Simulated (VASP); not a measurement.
**Ni3Pt: structure and properties in VASP**

Aim: relax Ni3Pt, then compute properties on the relaxed cell. The steps: magnetic order: ferromagnetic, magnetic order: antiferromagnetic within the cell, magnetic order: antiferromagnetic, q = (0, 0, 1/2), magnetic order: antiferromagnetic, q = (1/2, 1/2, 1/2), magnetic order: antiferromagnetic, q = (1/2, 1/2, 0), the orders side by side, full relaxation (PBEsol), second relaxation, single point with fields (PBEsol), band structure (PBEsol), total and projected DOS (PBEsol), band structure (PBEsol + SOC), zone-centre phonons (PBEsol) and electric field gradients (PBEsol). Left out of this account: 1 further run (bands with PBEsol: VASP's path bands are not those of the converged potential at this level). The start is a computed cell from the Materials Project.

Program: VASP 6.6.1. Level of theory: PBEsol, spin-polarised from a ferromagnetic start; plane waves and PAW (Ni, Pt), in the first sound run; inputs show where later runs differ. Results are calculated unless marked as measured.

**1. The structure**

The structure is cubic, space group Pm-3m (No. 221). Conventional cell: a = 3.625 Å, b = 3.625 Å, c = 3.625 Å, α = 90.00°, β = 90.00°, γ = 90.00°. Nearest to Ni lie 8 Ni at 2.56 Å and 4 Pt at 2.56 Å. Nearest to Pt lie 12 Ni at 2.56 Å. Farther neighbours are not listed.

Structure file:

```xyz
4
Lattice="3.6246 0.0000 0.0000 0.0000 3.6246 0.0000 0.0000 0.0000 3.6246" Properties=species:S:1:pos:R:3 pbc="T T T"
Ni    1.8123    0.0000    1.8123
Ni    0.0000    1.8123    1.8123
Ni    1.8123    1.8123    0.0000
Pt    0.0000    0.0000    0.0000
```

**2. Magnetic order: ferromagnetic**

The properties of a magnet depend on its order, so a few collinear patterns are compared first on the cell as listed, beginning with all moments parallel. PBEsol restores the gradient expansion of exchange and is tuned for the cells of solids.

INCAR reads:

```
SYSTEM = Ni3Pt
PREC = Accurate
ENCUT = 400
EDIFF = 1E-06
NELM = 100
ISMEAR = 1
SIGMA = 0.2
LREAL = .FALSE.
ALGO = Normal
GGA = PS
NBANDS = 30
ISPIN = 2
MAGMOM = 1 1 1 0
LASPH = .TRUE.
LMAXMIX = 4
LORBIT = 11
LWAVE = .FALSE.
LCHARG = .FALSE.
KPAR = 8
ISIF = 2
```

POSCAR reads:

```
Ni3Pt
1.0
    3.6245667900      0.0000000000      0.0000000000
    0.0000000000      3.6245667900      0.0000000000
    0.0000000000      0.0000000000      3.6245667900
Ni Pt
3 1
Direct
    0.5000000000      0.0000000000      0.5000000000
    0.0000000000      0.5000000000      0.5000000000
    0.5000000000      0.5000000000      0.0000000000
    0.0000000000      0.0000000000      0.0000000000
```

KPOINTS reads:

```
Automatic mesh
0
Gamma
6 6 6
0 0 0
```

PAW data sets: Ni and Pt (PBE family, release 64).

On the command line:

```console
$ mpirun -np 8 vasp_std
```

What it wrote:

```text
[banner, memory and clock lines left out]
running    8 mpi-ranks, on    1 nodes
 distrk:  each k-point on    1 cores,    8 groups
 distr:  one band on    1 cores,    1 groups

 POSCAR found type information on POSCAR NiPt
 POSCAR found :  2 types and       4 ions
|                                                                             |
|           W    W    AA    RRRRR   N    N  II  N    N   GGGG   !!!           |
|           W    W   A  A   R    R  NN   N  II  NN   N  G    G  !!!           |
|           W    W  A    A  R    R  N N  N  II  N N  N  G       !!!           |
|           W WW W  AAAAAA  RRRRR   N  N N  II  N  N N  G  GGG   !            |
|           WW  WW  A    A  R   R   N   NN  II  N   NN  G    G                |
|           W    W  A    A  R    R  N    N  II  N    N   GGGG   !!!           |
|                                                                             |
|     For optimal performance we recommend to set                             |
|       NCORE = 2 up to number-of-cores-per-socket                            |
|     NCORE specifies how many cores store one orbital (NPAR=cpu/NCORE).      |
|     This setting can greatly improve the performance of VASP for DFT.       |
|     The default, NCORE=1 might be grossly inefficient on modern             |
|     multi-core architectures or massively parallel machines. Do your        |
|     Unfortunately you need to use the default for GW and RPA                |
|     calculations (for HF NCORE is supported but not extensively tested      |
|     yet).                                                                   |
|                                                                             |

|                                                                             |
|               ----> ADVICE to this user running VASP <----                  |
|                                                                             |
|     You enforced a specific xc type in the INCAR file but a different       |
|     [... a line on the potential file left out ...]
|     I HOPE YOU KNOW WHAT YOU ARE DOING!                                     |
|                                                                             |

 LDA part: xc-table for (Slater+PW92), standard interpolation
 POSCAR, INCAR and KPOINTS ok, starting setup
 FFT: planning ... GRIDC
 FFT: planning ... GRID_SOFT
 FFT: planning ... GRID
 WAVECAR not read
 entering main loop
       N       E                     dE             d eps       ncg     rms          rms(c)
DAV:   1     0.243729785421E+03    0.24373E+03   -0.15020E+04  2480   0.145E+03
DAV:   2    -0.136898376037E+02   -0.25742E+03   -0.24241E+03  2436   0.312E+02
DAV:   3    -0.293726497876E+02   -0.15683E+02   -0.15017E+02  2664   0.953E+01
DAV:   4    -0.296252274666E+02   -0.25258E+00   -0.25232E+00  2718   0.119E+01
DAV:   5    -0.296340919314E+02   -0.88645E-02   -0.88639E-02  2974   0.194E+00    0.234E+01
DAV:   6    -0.304054855541E+02   -0.77139E+00   -0.30609E+01  2672   0.102E+02    0.264E+01
DAV:   7    -0.259814864376E+02    0.44240E+01   -0.33259E+01  3048   0.752E+01    0.807E+00
DAV:   8    -0.256992529420E+02    0.28223E+00   -0.75948E-01  3208   0.935E+00    0.353E+00
DAV:   9    -0.256258405537E+02    0.73412E-01   -0.15222E-01  3672   0.578E+00    0.109E+00
DAV:  10    -0.256234514781E+02    0.23891E-02   -0.24874E-02  2614   0.161E+00    0.363E-01
DAV:  11    -0.256226490581E+02    0.80242E-03   -0.35851E-03  3224   0.602E-01    0.182E-01
DAV:  12    -0.256223253294E+02    0.32373E-03   -0.58394E-04  3224   0.379E-01    0.686E-02
DAV:  13    -0.256223154474E+02    0.98820E-05   -0.77593E-05  2700   0.771E-02    0.366E-02
DAV:  14    -0.256223153335E+02    0.11394E-06   -0.31612E-06  2374   0.177E-02
   1 F= -.25622315E+02 E0= -.25618698E+02  d E =-.108530E-01  mag=     2.4667
```

The job ended after 5 s (8 MPI ranks of Intel Xeon 6975P-C (Granite Rapids), shared host; peak memory 1.3 GiB; 30 s of CPU time).

Lines that name or quote the potential files are left out of all logs, and their timing lines are given in words.

Parts of OUTCAR (step 2):

```text
ion  position               nearest neighbor table
   1  0.500  0.000  0.500-   2 2.56   3 2.56   4 2.56   3 2.56   4 2.56   2 2.56   3 2.56   3 2.56
                             2 2.56   4 2.56   4 2.56   2 2.56
   2  0.000  0.500  0.500-   1 2.56   3 2.56   4 2.56   3 2.56   4 2.56   1 2.56   4 2.56   4 2.56
                             1 2.56   3 2.56   3 2.56   1 2.56
   3  0.500  0.500  0.000-   1 2.56   2 2.56   4 2.56   1 2.56   2 2.56   1 2.56   4 2.56   1 2.56
                             2 2.56   4 2.56   2 2.56   4 2.56
   4  0.000  0.000  0.000-   1 2.56   2 2.56   3 2.56   1 2.56   2 2.56   2 2.56   3 2.56   2 2.56
                             1 2.56   3 2.56   1 2.56   3 2.56

  LATTYP: Found a simple cubic cell.
 ALAT       =     3.6245667900

 Subroutine GETGRP returns: Found 48 space group operations
 (whereof 48 operations were pure point group operations)

The static configuration has the point symmetry O_h .

 Found     20 irreducible k-points:

   k-points           NKPTS =     20   k-points in BZ     NKDIM =     20   number of bands    NBANDS=     30

   dimension x,y,z NGX =    24 NGY =   24 NGZ =   24
   dimension x,y,z NGXF=    48 NGYF=   48 NGZF=   48

   ENCUT  =  400.0 eV  29.40 Ry    5.42 a.u.   5.91  5.91  5.91*2*pi/ulx,y,z

   NELECT =      40.0000    total number of electrons

 k-points in reciprocal lattice and weights: Automatic mesh
   0.00000000  0.00000000  0.00000000       0.005
   0.16666667  0.00000000  0.00000000       0.028
   0.33333333  0.00000000  0.00000000       0.028
   0.50000000  0.00000000  0.00000000       0.014
   0.16666667  0.16666667  0.00000000       0.056
   0.33333333  0.16666667  0.00000000       0.111
   0.50000000  0.16666667  0.00000000       0.056
   0.33333333  0.33333333  0.00000000       0.056
   0.50000000  0.33333333  0.00000000       0.056
[...]
0.50000000  0.50000000  0.33333333       0.028
   0.50000000  0.50000000  0.50000000       0.005

 average (electrostatic) potential at core
       1 -81.2298       2 -81.2298       3 -81.2298       4 -64.1079

 E-fermi :   9.8341

 spin component 1
 k-point     1 :       0.0000    0.0000    0.0000
  band No.  band energies     occupation
    ...
     14       9.2022      1.00004
     15       9.2022      1.00004
     16       9.2022      1.00004
     17       9.5214      1.02475
     18       9.5214      1.02475
     19       9.8975      0.24601
     20       9.8975      0.24601
     21       9.8975      0.24601
     22      12.0101     -0.00000
     23      12.0101     -0.00000
    ...

 k-point     2 :       0.1667    0.0000    0.0000
  band No.  band energies     occupation
    ...
     16       9.2026      1.00004
     17       9.2928      1.00044
     18       9.3259      1.00096
     19       9.3259      1.00096
     20       9.3936      1.00394
     21       9.8894      0.27561
     22      10.5723     -0.00000
     23      13.2103     -0.00000
     24      13.2103     -0.00000
     25      18.6089      0.00000
    ...

 k-point     3 :       0.3333    0.0000    0.0000
  band No.  band energies     occupation
    ...
     17       8.7334      1.00000
     18       8.7335      1.00000
     19       8.8017      1.00000
     20       9.1802      1.00002
     21       9.2031      1.00004
     22       9.8745      0.33289
     23      15.2965      0.00000
     24      15.2965      0.00000
     25      18.9605      0.00000
     26      19.1986      0.00000
    ...

 k-point     4 :       0.5000    0.0000    0.0000
  band No.  band energies     occupation
    ...
     17       8.3559      1.00000
     18       8.4273      1.00000
     19       8.7694      1.00000
     20       9.0583      1.00000
     21       9.2035      1.00004
     22       9.8678      0.35964
     23      17.2053      0.00000
     24      17.2053      0.00000
     25      18.2405      0.00000
     26      18.2405      0.00000
    ...

 k-point     5 :       0.1667    0.1667    0.0000
  band No.  band energies     occupation
    ...
     17       9.0653      1.00000
     18       9.2267      1.00008
     19       9.2287      1.00008
     20       9.3369      1.00123
     21       9.5745      1.03471
     22      11.6052     -0.00000
     23      11.9030     -0.00000
     24      14.1038      0.00000
     25      19.1876      0.00000
     26      19.6989      0.00000
    ...

 k-point     6 :       0.3333    0.1667    0.0000
  band No.  band energies     occupation
    ...
     17       8.7211      1.00000
     18       8.7766      1.00000
     19       8.9759      1.00000
     20       9.0929      1.00000
     21       9.5091      1.02192
     22       9.8764      0.32517
     23      13.4730     -0.00000
     24      15.9831      0.00000
     25      17.2985      0.00000
     26      19.3851      0.00000
    ...

  Total       -1.5715117     -1.5715117     -1.5715117      0.0000000      0.0000000     -0.0000000
  in kB      -52.8761552    -52.8761552    -52.8761552      0.0000000      0.0000000     -0.0000000
  external PRESSURE =     -52.8761552 kB  Pullay stress =       0.0000000 kB

  energy-cutoff  :      400.00
  volume of cell :       47.62
      direct lattice vectors                 reciprocal lattice vectors
     3.624566790  0.000000000  0.000000000     0.275895040  0.000000000  0.000000000
     0.000000000  3.624566790  0.000000000     0.000000000  0.275895040  0.000000000
     0.000000000  0.000000000  3.624566790     0.000000000  0.000000000  0.275895040

 POSITION                                       TOTAL-FORCE (eV/Angst)
 -----------------------------------------------------------------------------------
      1.81228      0.00000      1.81228         0.000000      0.000000      0.000000
      0.00000      1.81228      1.81228         0.000000      0.000000      0.000000
      1.81228      1.81228      0.00000         0.000000      0.000000      0.000000
      0.00000      0.00000      0.00000         0.000000      0.000000      0.000000
 -----------------------------------------------------------------------------------
    total drift:                                0.000000     -0.000000     -0.000000

  FREE ENERGIE OF THE ION-ELECTRON SYSTEM (eV)
  ---------------------------------------------------
  free  energy   TOTEN  =       -25.6223153335 eV

  energy  without entropy=      -25.6114622935  energy(sigma->0) =      -25.61869765

 total charge
# of ion       s       p       d       tot
------------------------------------------
    1        0.474   0.497   8.308   9.278
    2        0.474   0.497   8.308   9.278
    3        0.474   0.497   8.308   9.278
    4        0.741   0.675   8.054   9.470
--------------------------------------------------
tot          2.162   2.166  32.977  37.305

 magnetization (x)
# of ion       s       p       d       tot
------------------------------------------
    1       -0.003  -0.014   0.733   0.715
    2       -0.003  -0.014   0.733   0.715
    3       -0.003  -0.014   0.733   0.715
    4       -0.005  -0.026   0.373   0.342
--------------------------------------------------
tot         -0.016  -0.068   2.572   2.488

[... 6 further parts left out ...]
```

The k-mesh is coarse for a metal. The PAW data sets were made with PBE, which is usual practice but a small mismatch for other functionals. At this level the cell is under a tension of 5.3 GPa, so at these settings it is away from equilibrium.

Numbers from this step:

* electronic steps: 14
* electrons: 40
* bands: 30
* irreducible k points: 20
* symmetry operations: 48
* free energy (TOTEN): -25.62 eV
* energy at zero smearing: -25.62 eV
* Fermi energy: 9.834 eV
* pressure: -5.288 GPa
* moment of the cell, from the last line of the log: 2.467 μB
* metallic: yes

Spin moment in the PAW sphere by atom:

| atom | spin moment in the PAW sphere (μB) |
| --- | --- |
| Ni1 | 0.715 |
| Ni2 | 0.715 |
| Ni3 | 0.715 |
| Pt4 | 0.342 |

The run ends ferromagnetic with a largest moment of 0.71 μB, and the mesh shows no gap.

**3. Magnetic order: antiferromagnetic within the cell**

This step: PBEsol, spin-polarised from a ferrimagnetic start; plane waves and PAW (Ni, Pt) (VASP 6.6.1).

Next, a pattern with opposite moments.

INCAR: that of step 2 with these lines changed.

```diff
@@ -10,5 +10,5 @@
 GGA = PS
-NBANDS = 30
+NBANDS = 29
 ISPIN = 2
-MAGMOM = 1 1 1 0
+MAGMOM = 1 -1 1 0
 LASPH = .TRUE.
```

POSCAR is that of step 2.

KPOINTS is that of step 2.

On the command line:

```console
$ mpirun -np 8 vasp_std
```

What it wrote:

```text
[banner, memory and clock lines left out]
running    8 mpi-ranks, on    1 nodes
 distrk:  each k-point on    1 cores,    8 groups
 distr:  one band on    1 cores,    1 groups

 POSCAR found type information on POSCAR NiPt
 POSCAR found :  2 types and       4 ions
 [... a notice as in an earlier step ...]

 [... a notice as in an earlier step ...]

 LDA part: xc-table for (Slater+PW92), standard interpolation
 POSCAR, INCAR and KPOINTS ok, starting setup
 FFT: planning ... GRIDC
 FFT: planning ... GRID_SOFT
 FFT: planning ... GRID
 WAVECAR not read
 entering main loop
       N       E                     dE             d eps       ncg     rms          rms(c)
DAV:   1     0.243115526469E+03    0.24312E+03   -0.15135E+04  4800   0.150E+03
DAV:   2    -0.132813036994E+02   -0.25640E+03   -0.24134E+03  4700   0.319E+02
DAV:   3    -0.290853136078E+02   -0.15804E+02   -0.15234E+02  5086   0.987E+01
DAV:   4    -0.293432362657E+02   -0.25792E+00   -0.25764E+00  5224   0.123E+01
DAV:   5    -0.293523096753E+02   -0.90734E-02   -0.90730E-02  5755   0.204E+00    0.231E+01
DAV:   6    -0.302104054948E+02   -0.85810E+00   -0.32833E+01  5082   0.102E+02    0.241E+01
DAV:   7    -0.258986576193E+02    0.43117E+01   -0.34846E+01  5827   0.809E+01    0.841E+00
DAV:   8    -0.260038952138E+02   -0.10524E+00   -0.27817E+00  6678   0.261E+01    0.104E+01
DAV:   9    -0.256382130464E+02    0.36568E+00   -0.22236E+00  5954   0.208E+01    0.386E+00
DAV:  10    -0.256173273873E+02    0.20886E-01   -0.23169E-01  6730   0.737E+00    0.118E+00
DAV:  11    -0.256223293327E+02   -0.50019E-02   -0.24558E-02  5361   0.167E+00    0.599E-01
DAV:  12    -0.256226526715E+02   -0.32334E-03   -0.38963E-03  5878   0.883E-01    0.335E-01
DAV:  13    -0.256222980263E+02    0.35465E-03   -0.10773E-03  7212   0.537E-01    0.134E-01
DAV:  14    -0.256223099917E+02   -0.11965E-04   -0.23256E-04  6377   0.262E-01    0.663E-02
DAV:  15    -0.256223175430E+02   -0.75513E-05   -0.38339E-05  6436   0.761E-02    0.465E-02
DAV:  16    -0.256223157661E+02    0.17769E-05   -0.82821E-06  5042   0.687E-02    0.187E-02
DAV:  17    -0.256223149099E+02    0.85620E-06   -0.14791E-06  3037   0.255E-02
   1 F= -.25622315E+02 E0= -.25618698E+02  d E =-.108508E-01  mag=     2.4678
```

Wall time 7.4 s (8 MPI ranks); peak memory 1.5 GiB.

From OUTCAR (step 3):

```text
The static configuration has the point symmetry O_h .

 Found     40 irreducible k-points:

   k-points           NKPTS =     40   k-points in BZ     NKDIM =     40   number of bands    NBANDS=     29

   NELECT =      40.0000    total number of electrons

 E-fermi :   9.8339

 spin component 1
 k-point     1 :       0.0000    0.0000    0.0000
  band No.  band energies     occupation
    ...
     14       9.2010      1.00004
     15       9.2011      1.00004
     16       9.2011      1.00004
     17       9.5210      1.02471
     18       9.5210      1.02471
     19       9.8972      0.24636
     20       9.8972      0.24635
     21       9.8975      0.24520
     22      12.0102     -0.00000
     23      12.0102     -0.00000
    ...

 k-point     2 :       0.1667    0.0000    0.0000
  band No.  band energies     occupation
    ...
     16       9.2014      1.00004
     17       9.2924      1.00044
     18       9.3254      1.00096
     19       9.3254      1.00096
     20       9.3932      1.00393
     21       9.8894      0.27480
     22      10.5724     -0.00000
     23      13.2104     -0.00000
     24      13.2104     -0.00000
     25      18.6089      0.00000
    ...

 k-point     3 :       0.0000    0.1667    0.0000
  band No.  band energies     occupation
    ...
     16       9.2015      1.00004
     17       9.2923      1.00044
     18       9.3253      1.00096
     19       9.3255      1.00096
     20       9.3931      1.00392
     21       9.8891      0.27602
     22      10.5725     -0.00000
     23      13.2104     -0.00000
     24      13.2104     -0.00000
     25      18.6089      0.00000
    ...

 k-point     4 :       0.3333    0.0000    0.0000
  band No.  band energies     occupation
    ...
     17       8.7327      1.00000
     18       8.7327      1.00000
     19       8.8016      1.00000
     20       9.1798      1.00002
     21       9.2019      1.00004
     22       9.8744      0.33211
     23      15.2966      0.00000
     24      15.2966      0.00000
     25      18.9605      0.00000
     26      19.1984      0.00000
    ...

  Total       -1.5189573     -1.5128530     -1.5128530     -0.0000000      0.0000000     -0.0000000
  in kB      -51.1078758    -50.9024844    -50.9024844     -0.0000000      0.0000000     -0.0000000
  external PRESSURE =     -50.9709482 kB  Pullay stress =       0.0000000 kB

  FREE ENERGIE OF THE ION-ELECTRON SYSTEM (eV)
  ---------------------------------------------------
  free  energy   TOTEN  =       -25.6223149099 eV

  energy  without entropy=      -25.6114641213  energy(sigma->0) =      -25.61869798

 total charge
# of ion       s       p       d       tot
------------------------------------------
    1        0.474   0.497   8.308   9.279
    2        0.474   0.497   8.307   9.278
    3        0.474   0.497   8.308   9.279
    4        0.741   0.675   8.053   9.469
--------------------------------------------------
tot          2.162   2.166  32.977  37.305

 magnetization (x)
# of ion       s       p       d       tot
------------------------------------------
    1       -0.003  -0.014   0.733   0.715
    2       -0.003  -0.014   0.734   0.716
    3       -0.003  -0.014   0.733   0.715
    4       -0.005  -0.026   0.374   0.343
--------------------------------------------------
tot         -0.016  -0.068   2.573   2.489

[... 7 parts as in an earlier step ...]

[... 10 further parts left out ...]
```

At this level the cell is under a tension of 5.1 GPa, so at these settings it is away from equilibrium.

Numbers from this step:

* electronic steps: 17
* bands: 29
* irreducible k points: 40
* symmetry operations: 16
* pressure: -5.097 GPa
* moment of the cell, from the last line of the log: 2.468 μB

The energy lies -0.0 meV an atom from the first pattern. The run ends ferromagnetic, not as it was started, with a largest moment of 0.72 μB, and the mesh shows no gap.

(Part 1 of 8 ends here.)

[Lines on the potential files, build, host, timing and source positions are cut from VASP's logs without a mark.]

[Logs are printed without paths, hosts, clocks, repeated set-up lines and the standing remarks that a program may print on its own settings, such as how far it seeks lower states.]

[Hosts, paths, dates, database ids (printed as entryN), source tags and the programs' standing remarks are cut or masked in the printed files.]

[A measured line is paired with the nearest computed mode of its activity, which favours agreement.]

[In band tables of VASP the shares of atoms and orbitals are scaled to a sum of 1 inside the atoms' spheres.]
